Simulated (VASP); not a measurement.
# Tm2MgC2 (R3m) in VASP: single point with PBE

Aim: the single point of Tm2MgC2 with PBE.

Program: VASP 6.6.1. These are calculated values, not measurements. Logs are shortened: lines on timing, memory, paths and dates and some standing lists are left out, and cuts for length are marked.

## (1) The cell of the first run

The structure is trigonal, space group R3m (No. 160). The conventional cell has a = 4.001 Å, b = 4.001 Å, c = 21.615 Å, α = 90.00°, β = 90.00°, γ = 120.00°. Within 3.2 Å of Tm (site symmetry 3m) lie 4 C at 2.31 to 2.34 Å and 3 Mg at 3.13 Å. Tm (site symmetry 3m) has 2 C at 2.25 Å within 3.0 Å. Mg (site symmetry 3m) has 4 C at 2.32 to 2.50 Å and 3 Tm at 3.13 Å within 3.2 Å. Within 3.0 Å of C (site symmetry 3m) lie 2 Tm at 2.25 to 2.31 Å and 3 Mg at 2.32 Å. Within 3.0 Å of C (site symmetry 3m) lie 4 Tm at 2.25 to 2.34 Å and 1 Mg at 2.50 Å.

The cell was built from a structure type or drawn by symmetry, and may not be a known phase.

## (2) Single point, PBE

INCAR

```
  PREC = Accurate
  ENCUT = 600
  EDIFF = 1E-6
  ISMEAR = 0
  SIGMA = 0.2
  LREAL = F
  LASPH = T
  NELM = 200
  ALGO = Normal
  ISIF = 2
  LWAVE = F
  LCHARG = F
  GGA = PE
  NBANDS = 22
  GGA_COMPAT = F
  LMAXMIX = 6
```

KPOINTS

```
regular mesh
0
Gamma
  5 5 5
```

POSCAR

```
Tm2MgC2
1.0
    2.0006815555      1.1550940347      7.2051606539
   -2.0006815555      1.1550940347      7.2051606539
    0.0000000000     -2.3101880693      7.2051606539
Tm Mg C
2 1 2
Direct
    1.0063253406      1.0063253406      1.0063253406
    0.2171186123      0.2171186123      0.2171186123
    0.4371709990      0.4371709990      0.4371709990
    0.1132130302      0.1132130302      0.1132130302
    0.3214074179      0.3214074179      0.3214074179
```

Potentials or basis: VASP PAW PBE potentials, release 64 (Tm_3, Mg, C), 4f in core.

Started as:

```
$ cat potpaw_PBE.64/Tm_3/POTCAR potpaw_PBE.64/Mg/POTCAR potpaw_PBE.64/C/POTCAR > POTCAR
$ mpirun -np 1 vasp_std > vasp.out
```

OUTCAR:

```text
PREC = Accurate
   ENCUT = 600
   EDIFF = 1E-6
   ISMEAR = 0
   LREAL = F
   LASPH = T
   NELM = 200
   ISIF = 2
   GGA = PE

 ion  position               nearest neighbor table
   1  0.006  0.006  0.006-   4 2.31   5 2.34   5 2.34   5 2.34   3 3.13   3 3.13   3 3.13   2 3.51
                             2 3.51   2 3.51
   2  0.217  0.217  0.217-   4 2.25   5 2.25   3 3.37   3 3.37   3 3.37   1 3.51   1 3.51   1 3.51

   3  0.437  0.437  0.437-   4 2.32   4 2.32   4 2.32   5 2.50   1 3.13   1 3.13   1 3.13   2 3.37
                             2 3.37   2 3.37
   4  0.113  0.113  0.113-   2 2.25   1 2.31   3 2.32   3 2.32   3 2.32
   5  0.321  0.321  0.321-   2 2.25   1 2.34   1 2.34   1 2.34   3 2.50

  LATTYP: Found a trigonal (rhomboedric) cell.
 ALAT       =     7.5664594735
 COS(alpha) =     0.8601699504

  Lattice vectors:

 A1 = (   2.0006815555,   1.1550940347,   7.2051606539)
 A2 = (  -2.0006815555,   1.1550940347,   7.2051606539)
 A3 = (   0.0000000000,  -2.3101880693,   7.2051606539)

Analysis of symmetry for initial positions (statically):
=====================================================================
 Subroutine PRICEL returns:
 Original cell was already a primitive cell.

 Routine SETGRP: Setting up the symmetry group for a
 trigonal (rhombohedral) supercell.

 Subroutine GETGRP returns: Found  6 space group operations
 (whereof  6 operations were pure point group operations)
 out of a pool of 12 trial point group operations.

The static configuration has the point symmetry C_3v.

Analysis of symmetry for dynamics (positions and initial velocities):
=====================================================================
 Subroutine PRICEL returns:
 Original cell was already a primitive cell.

 Routine SETGRP: Setting up the symmetry group for a
 trigonal (rhombohedral) supercell.

 Subroutine GETGRP returns: Found  6 space group operations
 (whereof  6 operations were pure point group operations)
 out of a pool of 12 trial point group operations.

The dynamic configuration has the point symmetry C_3v.

 Subroutine INISYM returns: Found  6 space group operations
 (whereof  6 operations are pure point group operations),
 and found     1 'primitive' translations

----------------------------------------------------------------------------------------

                                     Primitive cell

  volume of cell :      99.9057

  direct lattice vectors                    reciprocal lattice vectors
     2.000681555  1.155094035  7.205160654     0.249914835  0.144288397  0.046263137
    -2.000681555  1.155094035  7.205160654    -0.249914835  0.144288397  0.046263137
     0.000000000 -2.310188069  7.205160654     0.000000000 -0.288576794  0.046263137

  length of vectors
     7.566459473  7.566459473  7.566459473     0.292261602  0.292261602  0.292261602

  position of ions in fractional coordinates (direct lattice)
     0.006325341  0.006325341  0.006325341
     0.217118612  0.217118612  0.217118612
     0.437170999  0.437170999  0.437170999
     0.113213030  0.113213030  0.113213030
     0.321407418  0.321407418  0.321407418

  ion indices of the primitive-cell ions
   primitive index   ion index
                 1           1
                 2           2
                 3           3
                 4           4
                 5           5

----------------------------------------------------------------------------------------

 KPOINTS: regular mesh

Automatic generation of k-mesh.
 Grid dimensions read from file:
 generate k-points for:    5    5    5

 Generating k-lattice:

  Cartesian coordinates                     Fractional coordinates (reciprocal lattice)
     0.049982967  0.028857679  0.009252627     0.200000000 -0.000000000  0.000000000
    -0.049982967  0.028857679  0.009252627    -0.000000000  0.200000000  0.000000000
     0.000000000 -0.057715359  0.009252627     0.000000000  0.000000000  0.200000000

  Length of vectors
     0.058452320  0.058452320  0.058452320

  Shift w.r.t. Gamma in fractional coordinates (k-lattice)
     0.000000000  0.000000000  0.000000000

 Subroutine IBZKPT returns following result:
 ===========================================

 Found     19 irreducible k-points:

 Following reciprocal coordinates:
            Coordinates               Weight
  0.000000  0.000000  0.000000      1.000000
  0.200000  0.000000  0.000000      6.000000
  0.400000  0.000000  0.000000      6.000000
  0.200000  0.200000  0.000000      6.000000
  0.400000  0.200000  0.000000     12.000000
 -0.400000  0.200000  0.000000     12.000000
[... 11 lines left out ...]
  0.400000  0.400000  0.400000      2.000000
 -0.400000  0.400000  0.400000      6.000000
   k-points           NKPTS =     19   k-points in BZ     NKDIM =     19   number of bands    NBANDS=     22
   number of dos      NEDOS =    301   number of ions     NIONS =      5
   total plane-waves  NPLWV = 216000
   dimension x,y,z NGX =    60 NGY =   60 NGZ =   60
   dimension x,y,z NGXF=   120 NGYF=  120 NGZF=  120
   ions per type =               2   1   2
   NGX,Y,Z   is equivalent  to a cutoff of  13.18, 13.18, 13.18 a.u.
   NGXF,Y,Z  is equivalent  to a cutoff of  26.37, 26.37, 26.37 a.u.
 SYSTEM =  unknown system
   PREC   = accura    normal or accurate (medium, high low for compatibility)
   ISTART =      0    job   : 0-new  1-cont  2-samecut
   ICHARG =      2    charge: 1-file 2-atom 10-const
   ISPIN  =      1    spin polarized calculation?
   LNONCOLLINEAR =      F non collinear calculations
   LSORBIT =      F    spin-orbit coupling
   LASPH  =      T    aspherical Exc in radial PAW
   ENCUT  =  600.0 eV  44.10 Ry    6.64 a.u.  15.11 15.11 15.11*2*pi/ulx,y,z
   NELM   =    200;   NELMIN=  2; NELMDL= -5     # of ELM steps
   EDIFF  = 0.1E-05   stopping-criterion for ELM
   LREAL  =      F    real-space projection
   EDIFFG = 0.1E-04   stopping-criterion for IOM
   NSW    =      0    number of steps for IOM
   IBRION =     -1    ionic relax: 0-MD 1-quasi-New 2-CG
   NFREE  =      0    steps in history (QN), initial steepest desc. (CG)
   ISIF   =      2    stress and relaxation
   ISYM   =      2    0-nonsym 1-usesym 2-fastsym
   POTIM  = 0.5000    time-step for ionic-motion
   TEBEG  =    0.0;   TEEND  =   0.0 temperature during run
   PSTRESS=    0.0 pullay stress
   NELECT =      28.0000    total number of electrons
   NUPDOWN=      -1.0000    fix difference up-down
   EMIN   =  10.00;   EMAX   =-10.00  energy-range for DOS
   EFERMI =   0.00;   METHOD = LEGACY
   ISMEAR =     0;   SIGMA  =   0.20  broadening in eV -4-tet -1-fermi 0-gaus
   EFERMI_NEDOS =   21; number of points for ismear=-14 and -15
   IALGO  =     38    algorithm
   IMIX   =      4    mixing-type and parameters
     AMIX     =   0.40;   BMIX     =  1.00
     AMIX_MAG =   1.60;   BMIX_MAG =  1.00
  volume/ion in A,a.u.               =      19.98       134.84
  Fermi-wavevector in a.u.,A,eV,Ry     =   1.071348  2.024555 15.616598  1.147788
  Thomas-Fermi vector in A             =   2.207086
   LORBIT       =      0    0 simple, 1 ext, 2 COOP (PROOUT), +10 PAW based schemes
   GGA     = PE    functional components
   LHFCALC =     F    Hartree Fock is set to
   AEXX    =    0.0000 exact exchange contribution
   IVDW    =     0    specifies the selected vdW correction
   LEPSILON=     F    determine dielectric tensor
   LRPA    =     F    only Hartree local field effects (RPA)
 non-spin polarized calculation
 Gauss-broadening in eV      SIGMA  =   0.20
  energy-cutoff  :      600.00
  volume of cell :       99.91
 maximum number of plane-waves:      3348
   NGX = 31   NGY = 31   NGZ = 31

 number of electron      28.0000000 magnetization

 Free energy of the ion-electron system (eV)
  ---------------------------------------------------
  ext. energy  EPLUGINS =         0.00000000
  ---------------------------------------------------
  free energy    TOTEN  =       -27.35907336 eV

  energy without entropy =      -27.25576618  energy(sigma->0) =      -27.30741977

 E-fermi :   2.0224     XC(G=0):  -9.5497

 val. band max:        2.0098452065   @ k =  -0.2000   0.4000   0.2000
 cond. band min:       2.1828292484   @ k =  -0.4000  -0.4000   0.2000
 fundamental gap:      0.1729840419
 Fermi energy:         2.0224397081

 k-point     1 :       0.0000    0.0000    0.0000
  band No.  band energies     occupation
      1     -22.8325      2.00000
      2     -22.8325      2.00000
      3     -22.5335      2.00000
      4     -21.5176      2.00000
      5     -21.3441      2.00000
      6     -21.3441      2.00000
[... 14 lines left out ...]
     21       6.6227      0.00000
     22       8.6723      0.00000

 k-point     2 :       0.2000    0.0000    0.0000
  band No.  band energies     occupation
      1     -22.8712      2.00000
      2     -22.8419      2.00000
      3     -22.5264      2.00000
      4     -21.5153      2.00000
      5     -21.4038      2.00000
      6     -21.3585      2.00000
[... 14 lines left out ...]
     21       7.4733      0.00000
     22       8.7135      0.00000

 k-point     3 :       0.4000    0.0000    0.0000
  band No.  band energies     occupation
      1     -22.9329      2.00000
      2     -22.8571      2.00000
      3     -22.5158      2.00000
      4     -21.5126      2.00000
      5     -21.4957      2.00000
      6     -21.3816      2.00000
[... 14 lines left out ...]
     21       7.4889      0.00000
     22       8.1997      0.00000
[... 351 lines left out ...]
 k-point    18 :       0.4000    0.4000    0.4000
  band No.  band energies     occupation
      1     -22.8325      2.00000
      2     -22.8325      2.00000
      3     -22.5286      2.00000
      4     -21.5244      2.00000
      5     -21.3440      2.00000
      6     -21.3440      2.00000
[... 14 lines left out ...]
     21       7.4588      0.00000
     22       7.6764      0.00000

 k-point    19 :      -0.4000    0.4000    0.4000
  band No.  band energies     occupation
      1     -22.8713      2.00000
      2     -22.8419      2.00000
      3     -22.5223      2.00000
      4     -21.5209      2.00000
      5     -21.4036      2.00000
      6     -21.3584      2.00000
[... 14 lines left out ...]
     21       7.6724      0.00000
     22       7.9863      0.00000

------------------------ aborting loop because EDIFF is reached ----------------------------------------

  FORCE on cell =-STRESS in cart. coord.  units (eV):
  Direction    XX          YY          ZZ          XY          YZ          ZX
  --------------------------------------------------------------------------------------
  -------------------------------------------------------------------------------------
  Total        0.1554602      0.1554602      1.0547437      0.0000000      0.0000000      0.0000000
  in kB        2.4930992      2.4930992     16.9148160      0.0000000      0.0000000      0.0000000
  external PRESSURE =       7.3003381 kB  Pullay stress =       0.0000000 kB

 VOLUME and BASIS-vectors are now :
 -----------------------------------------------------------------------------
  energy-cutoff  :      600.00
  volume of cell :       99.91
      direct lattice vectors                 reciprocal lattice vectors
     2.000681555  1.155094035  7.205160654     0.249914835  0.144288397  0.046263137
    -2.000681555  1.155094035  7.205160654    -0.249914835  0.144288397  0.046263137
     0.000000000 -2.310188069  7.205160654     0.000000000 -0.288576794  0.046263137

 POSITION                                       TOTAL-FORCE (eV/Angst)
 -----------------------------------------------------------------------------------
      0.00000      0.00000      0.13673         0.000000     -0.000000     -0.087094
      0.00000      0.00000      4.69312         0.000000     -0.000000     -0.014735
      0.00000      0.00000      9.44966         0.000000      0.000000      0.050918
      0.00000      0.00000      2.44715         0.000000      0.000000      0.009718
      0.00000      0.00000      6.94738         0.000000      0.000000      0.041192
 -----------------------------------------------------------------------------------
    total drift:                                0.000000      0.000000      0.000113

  FREE ENERGIE OF THE ION-ELECTRON SYSTEM (eV)
  ---------------------------------------------------
  free  energy   TOTEN  =       -27.3590733563 eV

  energy  without entropy=      -27.2557661813  energy(sigma->0) =      -27.30741977
```

Wall time 2.6 min (1 thread of Intel Xeon Platinum 8259CL at 2.50GHz (Skylake/Cascade Lake), shared host); peak memory 0.51 GiB.

What came out:

```
Free energy            : -27.3591 eV
Pressure               : 0.7 GPa
Largest force          : 0.087 eV/Å
Band gap on the k mesh : zero (bands 14 and 15 overlap by 0.16 eV)
```

Forces on the atoms (eV/Å):
```
Tm   0.000  0.000 -0.087
Tm   0.000  0.000 -0.015
Mg   0.000  0.000  0.051
C    0.000  0.000  0.010
C    0.000  0.000  0.041
```

Stress tensor (GPa, compression positive):
```
0.25 0.00 0.00
0.00 0.25 0.00
0.00 0.00 1.69
```

Levels at points of the mesh, in eV from the Fermi level:
```csv
k point,band 12,band 13,band 14,band 15,band 16,band 17
"(0.00, 0.00, 0.00)",-1.24,-0.38,-0.08,-0.08,2.27,2.27
```

Caveat: the k points lie up to 0.37 Å⁻¹ apart; spin-orbit coupling is left out, which moves the levels of the heavy elements; the 4f electrons are frozen in the core, so they carry no moment and show no levels. Spin polarisation is off, so any magnetic state and its effect on volume and gap are missing.
